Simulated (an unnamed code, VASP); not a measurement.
# SiCF2 (F-SiC-F chair bilayer, AA): VASP beside the unnamed code

One calculation is typed for both programs; each brings its own data sets. How far apart do they land? The cell is taken from a series of runs on this material, whose earlier steps may have relaxed, scaled, displaced or heated it; both programs get it as it stands.

Method: plane waves, with VASP 6.6.1 beside it; PBE with D3(BJ), in the unnamed code.

### Step 1. The starting structure

The cell holds 8 atoms: 4 F, 2 C and 2 Si. Its edges and angles: a = 3.153 Å, b = 3.153 Å, c = 27.675 Å, α = 90.0°, β = 90.0°, γ = 120.0°. Vacuum lies along c.

### Step 2. VASP: single point, PBE with D3(BJ)

With cell and atoms fixed, the geometry can't cause a difference; cores, projectors, grids and the points listed under the comparison can.

Lines of VASP's logs that name or quote its potential files are left out.

The input, INCAR:

```
SYSTEM = SiCF2
PREC = Accurate
ENCUT = 520
EDIFF = 1E-06
NELM = 120
ISMEAR = -1
SIGMA = 0.02585
LREAL = .FALSE.
ALGO = Normal
GGA = PE
IVDW = 12
NBANDS = 30
LORBIT = 11
LWAVE = .FALSE.
LCHARG = .FALSE.
ISIF = 2
LDIPOL = .TRUE.
IDIPOL = 3
DIPOL = 0.5 0.5 0.498
LVHAR = .TRUE.
LASPH = .TRUE.
GGA_COMPAT = .FALSE.
EFERMI = MIDGAP
NELMDL = -8
KPAR = 2
```

The input, POSCAR:

```
SiCF2
1.0
    3.1532056354      0.0000000000      0.0000000000
   -1.5766028177      2.7307561836      0.0000000000
    0.0000000000      0.0000000000     27.6745053805
F C Si
4 2 2
Direct
    0.6666666667      0.3333333333      0.3252090643
    0.3333333334      0.6666666666      0.4554731241
    0.6666666667      0.3333333333      0.5445397315
    0.3333333334      0.6666666666      0.6747909357
    0.6666666667      0.3333333333      0.3770254965
    0.6666666667      0.3333333333      0.5963281125
    0.3333333334      0.6666666666      0.3976238273
    0.3333333334      0.6666666666      0.6169132722
```

The input, KPOINTS:

```
Automatic mesh
0
Gamma
18 18 1
0 0 0
```

The projector-augmented-wave data sets are F, C and Si (PBE family, release 64).

Run with:

```bash
$ mpirun -np 2 vasp_std
```

Numbers of over 12 decimals in the logs are rounded to 6 here.

Log:

```text
[banner, memory and clock lines left out]
running    2 mpi-ranks, on    1 nodes
 distrk:  each k-point on    1 cores,    2 groups
 distr:  one band on    1 cores,    1 groups

 POSCAR found type information on POSCAR F C Si
 POSCAR found :  3 types and       8 ions
 LDA part: xc-table for (Slater+PW92), standard interpolation
 POSCAR, INCAR and KPOINTS ok, starting setup
 FFT: planning ... GRIDC
 FFT: planning ... GRID_SOFT
 FFT: planning ... GRID
 WAVECAR not read
 entering main loop
       N       E                     dE             d eps       ncg     rms          rms(c)
DAV:   1     0.389547626696E+03    0.38955E+03   -0.19940E+04  2260   0.121E+03
DAV:   2    -0.524839174218E+01   -0.39480E+03   -0.38213E+03  3000   0.300E+02
DAV:   3    -0.493401034736E+02   -0.44092E+02   -0.43781E+02  2642   0.110E+02
DAV:   4    -0.502902030000E+02   -0.95010E+00   -0.94776E+00  2954   0.178E+01
DAV:   5    -0.503028628365E+02   -0.12660E-01   -0.12657E-01  2676   0.205E+00
DAV:   6    -0.503032126693E+02   -0.34983E-03   -0.34979E-03  2968   0.320E-01
DAV:   7    -0.503032248401E+02   -0.12171E-04   -0.12171E-04  2762   0.529E-02
DAV:   8    -0.503032252715E+02   -0.43140E-06   -0.43127E-06  2792   0.889E-03    0.146E+01
DAV:   9    -0.471457740316E+02    0.31575E+01   -0.87604E+00  2570   0.173E+01    0.753E+00
DAV:  10    -0.469599997038E+02    0.18577E+00   -0.66215E-01  2936   0.482E+00    0.273E+00
DAV:  11    -0.469537249228E+02    0.62748E-02   -0.78837E-02  2660   0.191E+00    0.103E+00
DAV:  12    -0.469590865146E+02   -0.53616E-02   -0.16647E-02  2808   0.113E+00    0.175E-01
DAV:  13    -0.469595688998E+02   -0.48239E-03   -0.22785E-03  2624   0.342E-01    0.975E-02
DAV:  14    -0.469599292921E+02   -0.36039E-03   -0.81432E-04  2720   0.250E-01    0.397E-02
[...]
DAV:  18    -0.469600787559E+02   -0.18017E-04   -0.46649E-06  2798   0.169E-02    0.250E-03
DAV:  19    -0.469600918041E+02   -0.13048E-04   -0.11269E-06  2378   0.114E-02    0.149E-03
DAV:  20    -0.469601065417E+02   -0.14738E-04   -0.15174E-06  2470   0.139E-02    0.921E-04
DAV:  21    -0.469601137720E+02   -0.72303E-05   -0.80777E-07  2304   0.715E-03    0.812E-04
DAV:  22    -0.469601174258E+02   -0.36538E-05   -0.26005E-07  2108   0.345E-03    0.352E-04
DAV:  23    -0.469601195745E+02   -0.21487E-05   -0.10012E-07  1992   0.174E-03    0.383E-04
DAV:  24    -0.469601207717E+02   -0.11973E-05   -0.41577E-08  1868   0.126E-03    0.160E-04
DAV:  25    -0.469601211330E+02   -0.36127E-06   -0.10419E-08  1644   0.665E-04
   1 F= -.47767911E+02 E0= -.47767911E+02  d E =-.270968E-16
```

Hardware: 2 MPI ranks of AMD EPYC 9R45 (Zen 5), shared host.

Parts of OUTCAR (step 2):

```text
ion  position               nearest neighbor table
   1  0.667  0.333  0.325-   5 1.43
   2  0.333  0.667  0.455-   7 1.60
   3  0.667  0.333  0.545-   6 1.43
   4  0.333  0.667  0.675-   8 1.60
   5  0.667  0.333  0.377-   1 1.43   7 1.91   7 1.91   7 1.91
   6  0.667  0.333  0.596-   3 1.43   8 1.91   8 1.91   8 1.91
   7  0.333  0.667  0.398-   2 1.60   5 1.91   5 1.91   5 1.91
   8  0.333  0.667  0.617-   4 1.60   6 1.91   6 1.91   6 1.91

  LATTYP: Found a hexagonal cell.
 ALAT       =     3.1532056354
 C/A-ratio  =     8.7766256250

 Subroutine GETGRP returns: Found  6 space group operations
 (whereof  6 operations were pure point group operations)

The static configuration has the point symmetry C_3v.

 Found     37 irreducible k-points:

   k-points           NKPTS =     37   k-points in BZ     NKDIM =     37   number of bands    NBANDS=     30

   dimension x,y,z NGX =    24 NGY =   24 NGZ =  210
   dimension x,y,z NGXF=    48 NGYF=   48 NGZF=  420

   ENCUT  =  520.0 eV  38.22 Ry    6.18 a.u.   5.86  5.86 51.46*2*pi/ulx,y,z

   NELECT =      44.0000    total number of electrons

 k-points in reciprocal lattice and weights: Automatic mesh
   0.00000000  0.00000000  0.00000000       0.003
   0.05555556  0.00000000  0.00000000       0.019
   0.11111111  0.00000000  0.00000000       0.019
   0.16666667  0.00000000  0.00000000       0.019
   0.22222222  0.00000000  0.00000000       0.019
   0.27777778  0.00000000  0.00000000       0.019
   0.33333333  0.00000000  0.00000000       0.019
   0.38888889  0.00000000  0.00000000       0.019
   0.44444444  0.00000000  0.00000000       0.019
[...]
0.33333333  0.27777778  0.00000000       0.037
   0.33333333  0.33333333  0.00000000       0.006

 dipolmoment           0.000000      0.000000      0.008649 electrons x Angstroem

 average (electrostatic) potential at core
       1 -83.2508       2 -83.3122       3 -83.1671       4 -83.2122       5 -58.1873
       6 -58.0980       7 -92.6159       8 -92.5255

 E-fermi :  -2.6410

 k-point     1 :       0.0000    0.0000    0.0000
  band No.  band energies     occupation
    ...
     18      -7.5139      2.00000
     19      -3.6199      2.00000
     20      -3.6199      2.00000
     21      -3.5310      2.00000
     22      -3.5310      2.00000
     23      -1.7510      0.00000
     24      -1.5204      0.00000
     25       2.2417      0.00000
     26       2.2741      0.00000
     27       3.6270      0.00000
    ...

 k-point     2 :       0.0556    0.0000    0.0000
  band No.  band energies     occupation
    ...
     18      -7.5185      2.00000
     19      -3.8084      2.00000
     20      -3.7196      2.00000
     21      -3.6645      2.00000
     22      -3.5756      2.00000
     23      -1.6279      0.00000
     24      -1.3943      0.00000
     25       2.3475      0.00000
     26       2.3837      0.00000
     27       3.6364      0.00000
    ...

 k-point     3 :       0.1111    0.0000    0.0000
  band No.  band energies     occupation
    ...
     18      -7.5327      2.00000
     19      -4.2629      2.00000
     20      -4.1741      2.00000
     21      -3.7851      2.00000
     22      -3.6960      2.00000
     23      -1.3351      0.00000
     24      -1.1027      0.00000
     25       2.5491      0.00000
     26       2.5957      0.00000
     27       3.4814      0.00000
    ...

 Edisp (eV)   -0.80779

  Total      -0.17589    -0.17589     1.35262     0.00000    -0.00000     0.00000
  in kB      -1.18261    -1.18261     9.09434     0.00000    -0.00000     0.00000
  external pressure =        2.24 kB  Pullay stress =        0.00 kB

  energy-cutoff  :      520.00
  volume of cell :      238.30
      direct lattice vectors                 reciprocal lattice vectors
     3.153205635  0.000000000  0.000000000     0.317137579  0.183099466  0.000000000
    -1.576602818  2.730756184  0.000000000     0.000000000  0.366198933  0.000000000
     0.000000000  0.000000000 27.674505381     0.000000000  0.000000000  0.036134340

 POSITION                                       TOTAL-FORCE (eV/Angst)
 -----------------------------------------------------------------------------------
      1.57660      0.91025      9.00000        -0.000000      0.000000     -0.284294
      0.00000      1.82050     12.60499         0.000000     -0.000000      0.226962
      1.57660      0.91025     15.06987         0.000000     -0.000000     -0.285024
      0.00000      1.82050     18.67451        -0.000000      0.000000      0.226488
      1.57660      0.91025     10.43399         0.000000      0.000000      0.267742
      1.57660      0.91025     16.50309         0.000000      0.000000      0.268669
      0.00000      1.82050     11.00404         0.000000      0.000000     -0.210800
      0.00000      1.82050     17.07277        -0.000000      0.000000     -0.209743
 -----------------------------------------------------------------------------------
    total drift:                               -0.000002      0.000001      0.000518

  FREE ENERGIE OF THE ION-ELECTRON SYSTEM (eV)
  ---------------------------------------------------
  free  energy   TOTEN  =       -47.7679111037 eV

  energy  without entropy=      -47.7679111037  energy(sigma->0) =      -47.76791110

 vacuum level on the upper side and lower side of the slab         4.117         3.935

 total charge
# of ion       s       p       d       tot
------------------------------------------
    1        1.749   4.319   0.000   6.069
    2        1.748   4.385   0.000   6.133
    3        1.750   4.321   0.000   6.070
    4        1.747   4.384   0.000   6.131
    5        0.831   1.609   0.000   2.441
    6        0.831   1.610   0.000   2.441
    7        0.719   0.950   0.000   1.668
    8        0.719   0.949   0.000   1.668
--------------------------------------------------
tot         10.093  22.527   0.000  32.621

[... 3 further parts left out ...]
```

### Step 3. The unnamed code: single point, PBE with D3(BJ)

The unnamed code runs on its default PAW (the set named soft_2) files.

The same cell, functional, mesh and smearing now go to the unnamed code, which takes its cutoff from its data sets.

The input, input.yaml:

```yaml
crystal:
  lattice:
    - [3.1532056354, 0.0, 0.0]
    - [-1.5766028177, 2.7307561836, 0.0]
    - [0.0, 0.0, 27.6745053805]
  atoms:
    - { symbol: F, position: [0.6666666667, 0.3333333333, 0.3252090643] }
    - { symbol: C, position: [0.6666666667, 0.3333333333, 0.3770254965] }
    - { symbol: Si, position: [0.3333333333, 0.6666666667, 0.3976238273] }
    - { symbol: F, position: [0.3333333333, 0.6666666667, 0.4554731241] }
    - { symbol: F, position: [0.6666666667, 0.3333333333, 0.5445397315] }
    - { symbol: C, position: [0.6666666667, 0.3333333333, 0.5963281125] }
    - { symbol: Si, position: [0.3333333333, 0.6666666667, 0.6169132722] }
    - { symbol: F, position: [0.3333333333, 0.6666666667, 0.6747909357] }
kpoints:
  mp_grid: { grid: [18, 18, 1] }
  band_path:
    path: [[0, 0, 0], [0.5, 0, 0], [0.33333333, 0.33333333, 0], [0, 0, 0]]
    npoints: 16
hamiltonian:
  xc: pbe
  dispersion: d3bj
scf:
  occupations: { method: fermi_dirac, width: 0.02585 }
  convergence: { dr2_threshold: 1.0e-10 }
efield:
  axis: 3
  dipole_correction: true
  ramp_position: 0.97
  ramp_width: 0.06
  amplitude: 0
output:
  dos: { projected: true, e_range: [-6, 5] }
  bader: true
  write_potential: true
  write_density: true
  volumetric_format: npy
  elf: true
```

Run with:

```bash
$ dft run input.yaml --threads 2 --pin off --max-ram 3072MiB --backend cpu --events-out ev --progress --plain --runs-dir out
```

Log:

```text
Engine: dft, aarch64-unknown-linux-gnu
Pseudopotentials: kind: paw
Pseudopotential: F, paw, valence charge 7, recommended cutoff 420 eV (normal), F.paw
Pseudopotential: C, paw, valence charge 4, recommended cutoff 420 eV (normal), C.paw
Pseudopotential: Si, paw, valence charge 4, recommended cutoff 420 eV (normal), Si.paw
Functional definition: PBE
  parameter kappa = 0.804
  parameter beta = 0.066725
  exchange = pbe_x(kappa = kappa, mu = beta*pi^2/3)
  correlation = pbe_c(beta = beta)
Crystal: 8 atoms, lattice volume = 238.295 Å³
Basis set: ecut = 420 eV, 4605 PW (Γ)
Bands: 30, of which v1, the nominal top of the filled ones, is band 22 counted from 1 (21 counted from 0)
Symmetry: 6 space group operations
Space group: P3m1 (ITA 156), of the structure as read, at distance tolerance 6.2e-5 Å
k-points: 37 of 324 (time reversal used)
Non-local potential: F, projectors of the file, l = 0: 2, l = 1: 2, l = 2: 1
Non-local potential: C, projectors of the file, l = 0: 2, l = 1: 2, l = 2: 1
Non-local potential: Si, projectors of the file, l = 0: 2, l = 1: 2, l = 2: 2
PAW form: soft (Blöchl's): semilocal exchange-correlation on the pseudo side does not see the compensation charge
PAW one-centre angular grid: F, 110 points (default); XC on 64 Gauss nodes
PAW one-centre angular grid: C, 110 points (default); XC on 64 Gauss nodes
PAW one-centre angular grid: Si, 110 points (default); XC on 64 Gauss nodes
Initial density: superposition of atomic densities (neutral atoms: chi_scale 0, normalization atom), corrected by the library's trained network
Initial wavefunctions: pseudopotential atomic-orbital guess
Functional: x = pbe(κ = 0.804, μ = 0.219515), c = pbe(β = 0.066725)
SCF iter   1: F=—  HF=-5007.226561 eV  |F-HF|=—  |Δ(HF+E_count)|=         —  Δρ=4.64e-3  dr2=6.18e-2  ethr=1.77e-3  p=0.014 e·Å  D=1.04e-2 V/Å  ΔV_dip=-0.29 eV  dr2_dipole=6.71e-4  V_vac-E_F(+/−)=5.85/6.14 eV  ⟨swp⟩=9.8  Hψ=6982  notcnv=0  defer=11
efield: sawtooth ramp at fractional position 0.9700 (set: `efield.ramp_position`, or a place that a band, a saddle search or an elastic batch's reference lends), width 0.0600; the density the first Hamiltonian is built on has a dipole p = 0.014 e·Å; the dipole correction subtracts the counter field D = 1.04e-2 V/Å, which shifts the + side's vacuum level by -0.29 eV against the − side's; the planar-averaged density in the ramp window peaks in size at 5.6e-6 e/Å³
preconditioner: auto → Resta (q_TF=auto, 2.059 Å⁻¹)  ε∞=2.4  [insulator: Δε(μ)=1.726 eV  Ē_g=12.181 eV  σ=0.026 eV  W_gap=1.00  n_scr=18 (ndim 8)  ℏωp=14.4 eV  f_vac=0.574  D(μ)=0.00/eV (n_scr^D=0)  ε∞_Penn≈2.4  vacuum switching on, ρ_ref=1.1e-2 e/Å³]
SCF iter   2: F=—  HF=-5007.216465 eV  |F-HF|=—  |Δ(HF+E_count)|=   1.01e-2  Δρ=3.20e-3  dr2=1.17e-2  ethr=1.40e-4  p=0.017 e·Å  D=1.32e-2 V/Å  ΔV_dip=-0.36 eV  dr2_dipole=1.28e-3  V_vac-E_F(+/−)=6.09/6.46 eV  ⟨swp⟩=3.4  Hψ=2280  notcnv=0  defer=124
SCF iter   3: F=—  HF=-5007.214804 eV  |F-HF|=—  |Δ(HF+E_count)|=   1.66e-3  Δρ=1.17e-3  dr2=2.89e-3  ethr=2.67e-5  p=0.003 e·Å  D=2.62e-3 V/Å  ΔV_dip=-0.07 eV  dr2_dipole=1.07e-5  V_vac-E_F(+/−)=6.37/6.44 eV  ⟨swp⟩=2.2  Hψ=1926  notcnv=0  defer=124
SCF iter   4: F=—  HF=-5007.214795 eV  |F-HF|=—  |Δ(HF+E_count)|=   9.28e-6  Δρ=5.71e-4  dr2=7.07e-4  ethr=6.56e-6  p=-0.002 e·Å  D=-1.64e-3 V/Å  ΔV_dip=0.05 eV  dr2_dipole=1.38e-5  V_vac-E_F(+/−)=6.52/6.48 eV  ⟨swp⟩=2.2  Hψ=1625  notcnv=0  defer=124
SCF iter   5: F=—  HF=-5007.214855 eV  |F-HF|=—  |Δ(HF+E_count)|=   6.03e-5  Δρ=1.28e-4  dr2=6.61e-5  ethr=1.61e-6  p=-0.006 e·Å  D=-4.61e-3 V/Å  ΔV_dip=0.13 eV  dr2_dipole=8.66e-8  V_vac-E_F(+/−)=6.62/6.49 eV  ⟨swp⟩=2.3  Hψ=1740  notcnv=0  defer=126
SCF iter   6: F=—  HF=-5007.214867 eV  |F-HF|=—  |Δ(HF+E_count)|=   1.20e-5  Δρ=4.60e-5  dr2=5.98e-6  ethr=1.50e-7  p=-0.007 e·Å  D=-5.21e-3 V/Å  ΔV_dip=0.14 eV  dr2_dipole=1.25e-7  V_vac-E_F(+/−)=6.64/6.50 eV  ⟨swp⟩=2.3  Hψ=1994  notcnv=0  defer=126
SCF iter   7: F=—  HF=-5007.214870 eV  |F-HF|=—  |Δ(HF+E_count)|=   3.35e-6  Δρ=1.29e-5  dr2=4.03e-7  ethr=1.36e-8  p=-0.007 e·Å  D=-5.50e-3 V/Å  ΔV_dip=0.15 eV  dr2_dipole=1.34e-8  V_vac-E_F(+/−)=6.65/6.50 eV  ⟨swp⟩=2.0  Hψ=1574  notcnv=0  defer=126
SCF iter   8: F=—  HF=-5007.214874 eV  |F-HF|=—  |Δ(HF+E_count)|=   3.27e-6  Δρ=8.04e-6  dr2=1.39e-7  ethr=9.17e-10  p=-0.007 e·Å  D=-5.56e-3 V/Å  ΔV_dip=0.15 eV  dr2_dipole=8.69e-9  V_vac-E_F(+/−)=6.65/6.49 eV  ⟨swp⟩=2.0  Hψ=1759  notcnv=0  defer=126
SCF iter   9: F=—  HF=-5007.214874 eV  |F-HF|=—  |Δ(HF+E_count)|=   1.11e-8  Δρ=2.25e-6  dr2=1.13e-8  ethr=3.16e-10  p=-0.007 e·Å  D=-5.58e-3 V/Å  ΔV_dip=0.15 eV  dr2_dipole=3.17e-10  V_vac-E_F(+/−)=6.65/6.49 eV  ⟨swp⟩=2.0  Hψ=1759  notcnv=0  defer=126
SCF iter  10: F=—  HF=-5007.214874 eV  |F-HF|=—  |Δ(HF+E_count)|=   2.61e-9  Δρ=6.37e-7  dr2=1.02e-9  ethr=2.58e-11  p=-0.007 e·Å  D=-5.59e-3 V/Å  ΔV_dip=0.15 eV  dr2_dipole=4.47e-11  V_vac-E_F(+/−)=6.65/6.49 eV  ⟨swp⟩=2.0  Hψ=1531  notcnv=0  defer=126
SCF iter  11: F=—  HF=-5007.214874 eV  |F-HF|=—  |Δ(HF+E_count)|=   1.36e-9  Δρ=3.77e-7  dr2=2.77e-10  ethr=2.32e-12  p=-0.007 e·Å  D=-5.60e-3 V/Å  ΔV_dip=0.15 eV  dr2_dipole=2.44e-11  V_vac-E_F(+/−)=6.65/6.49 eV  ⟨swp⟩=2.0  Hψ=1608  notcnv=0  defer=126
SCF iter  12: F=-5007.214874 eV  HF=-5007.214874 eV  |F-HF|=4.46e-11  |Δ(HF+E_count)|=  2.18e-11  Δρ=1.48e-7  dr2=4.05e-11  ethr=1.00e-12  p=-0.007 e·Å  D=-5.60e-3 V/Å  ΔV_dip=0.15 eV  dr2_dipole=1.54e-12  V_vac-E_F(+/−)=6.65/6.49 eV  ⟨swp⟩=12.6  Hψ=4389  notcnv=0
SCF 1 converged in 12 iterations: F = -5007.214874 eV  dr2 = 4.05e-11
  greatest PAW one-centre occupation: 0.933 electrons in one spin orbital (limit 2), on the F atom at site 3 (counted from 0), in its partial waves of l = 0
NSCF: frozen V_eff on 49 k-points
efield: sawtooth ramp at fractional position 0.9700 (kept from the solve that this one continues, or follows in the run), width 0.0600; the density the first Hamiltonian is built on has a dipole p = -0.007 e·Å; the dipole correction subtracts the counter field D = -5.60e-3 V/Å, which shifts the + side's vacuum level by +0.15 eV against the − side's; the planar-averaged density in the ramp window peaks in size at 6.7e-6 e/Å³
WARN: The output density's exchange-correlation potential varies sharply where the density is thin. Do not read a vacuum level from v_tot or v_xc, or from such a field of the output density. On a cell that repeats whose density bears no net charge and no dipole along the vacuum's axis use v_es (v_loc + v_h of the components); under efield.dipole_correction with no amplitude use v_es + v_field, which holds any externa [...]
SCF converged after 12 iterations
Free energy (F): -5007.214874 eV
Harris-Foulkes:  -5007.214874 eV  (|F-HF|=4.46e-11)
Internal energy: -5007.214874 eV  (E = F + TS)
E sigma→0 (E₀):  -5007.214874 eV
Fermi energy:    -1.907195 eV
Dipole field:    D = -0.005595 V/Å  (p = -0.007368 e·Å, saw-weighted, corrected)
Work function:   Φ+ = 6.6491 eV   Φ− = 6.4942 eV
Levels:          The Fermi level and band energies are counted from a zero that moves with the ramp; work functions are not
--- Per-component energies (eV) ---
  E_band       = -512.876266
  E_kinetic    = 1090.089405
  E_local      = -34212.136785  (includes V_loc(G=0)·N_el)
  E_nonlocal   = 396.271880
  E_hartree    = 16557.682441
  E_xc         = -525.382654
  E_vxc        = -621.310192  (∫ρ·V_xc dr)
  E_paw        = -2024.984010  (= ΣΔE_a)
  E_vpaw       = -281.156106  (= ΣTr[D̂ρ^β])
  E_aug_tail   = 0.008240  (compensation charges beyond the density's cutoff)
  E_efield     = 0.000021  (sawtooth field / dipole correction)
  E_vefield    = -0.007445  (∫n·V_field dr)
  E_ewald      = 13712.044446
  E_disp       = -0.807857  (pairwise vdW)
  E_smearing   = -0.000000  (= −TS)
  E_closure    = 0.000000  (closes the sum)
  Σ components = -5007.214874   (vs F -5007.214874, Δ=0.00e0)
--- Band table (eV; the first three rows and the last of 37) ---
  k-point 0: bands = [... 18 lower, -2.8992, -2.8992, -2.8245, -2.8245, -1.0192, -0.7929, 2.9292, 2.9827, ... 4 higher]
  k-point 1: bands = [... 18 lower, -3.0890, -3.0144, -2.9440, -2.8694, -0.8962, -0.6667, 3.0356, 3.0922, ... 4 higher]
  k-point 2: bands = [... 18 lower, -3.5466, -3.4720, -3.0656, -2.9907, -0.6038, -0.3754, 3.2463, 3.3014, ... 4 higher]
  k-point 36: bands = [... 18 lower, -5.7759, -5.6442, -5.3700, -5.2661, 3.3778, 3.4587, 4.2416, 4.3211, ... 4 higher]
--- Bader charges: 8 sites ---
  site symbol  charge [e]  shift [e]
     0      F     -0.5797     0.0041
     1      C     -1.4712     0.0074
     2     Si      2.8850     0.0139
     3      F     -0.8339     0.0024
     4      F     -0.5803     0.0042
     5      C     -1.4707     0.0073
     6     Si      2.8848     0.0139
     7      F     -0.8340     0.0024
  estimated error of the sums over rays = 7.1e-4 e
```

It took 2.8 min on 2 threads of Arm Neoverse N1, shared host.

The column dr2 measures how far the density is from self-consistency, as an energy; F and HF (Harris–Foulkes) agree once it is small.

### Step 4. Side by side

Known differences besides the potentials themselves: the cutoff is 420 eV in the unnamed code and 520 eV in VASP. Total energies have different zeros and are not compared.

The two programs side by side:

```csv
quantity,unnamed code,VASP,difference
gap on the k mesh (eV),1.805,1.780,+0.025
```

A gap on the mesh is an upper bound, since the band edges may lie between its points. Where the cell holds vacuum, a pressure given here is an average over it and none of the material.

### Step 5. What came out

| Property | Result |
| --- | --- |
| difference in gap on the k mesh (single point, PBE with D3(BJ)) | 0.025 eV |

What this shows: The difference in gap on the k mesh is 0.025 eV (single point, PBE with D3(BJ)), within the 0.08 eV picked in this series as the mark of a large difference. Such differences can come from data sets, numerical settings and the points named under the comparisons, not from the functional's error against experiment.

[Lines on the potential files, build, host, timing and source positions are cut from VASP's logs without a mark.]

[Logs are printed without paths, hosts, clocks, repeated set-up lines and the standing remarks that a program may print on its own settings, such as how far it seeks lower states.]

[Hosts, paths, dates, database ids (printed as entryN), source tags and the programs' standing remarks are cut or masked in the printed files.]

[VASP runs that did not converge can be left out without a line of their own.]
